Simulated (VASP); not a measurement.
A run of VASP 6.6.1:

The input INCAR:

```
  PREC = Accurate
  ENCUT = 520
  EDIFF = 1E-6
  ISMEAR = -1
  SIGMA = 0.02
  LREAL = F
  LASPH = T
  NELM = 100
  ALGO = Fast
  ISIF = 2
  LWAVE = F
  LCHARG = F
  GGA = CA
  NBANDS = 31
```

KPOINTS

```
Automatic mesh
0
Gamma
  6 6 6
```

File POSCAR:

```
In2BiP
1.0
    2.2309312398      1.2880287518      7.3660170113
   -2.2309312398      1.2880287518      7.3660170113
    0.0000000000     -2.5760575036      7.3660170113
P Bi In
1 1 2
Direct
   -0.0010404313     -0.0010404313     -0.0010404313
    0.5020062140      0.5020062140      0.5020062140
    0.6341744388      0.6341744388      0.6341744388
    0.1148597784      0.1148597784      0.1148597784
```

Potentials or basis: VASP PAW LDA potentials, release 64 (P, Bi_d, In_d).

Run with:

```sh
$ cat potpaw_LDA.64/P/POTCAR potpaw_LDA.64/Bi_d/POTCAR potpaw_LDA.64/In_d/POTCAR > POTCAR
$ mpirun -np 1 vasp_std > vasp.out
```

Hardware: 1 thread of AMD EPYC 7R13 Processor (Zen 3) (shared host).

Problem. Estimate the wall time of this run.

Solution. Run time: 7.7 min on 1 thread of AMD EPYC 7R13 Processor (Zen 3), on a shared host, peak memory 0.39 GiB. Counts: scf iterations 15, k points 32.
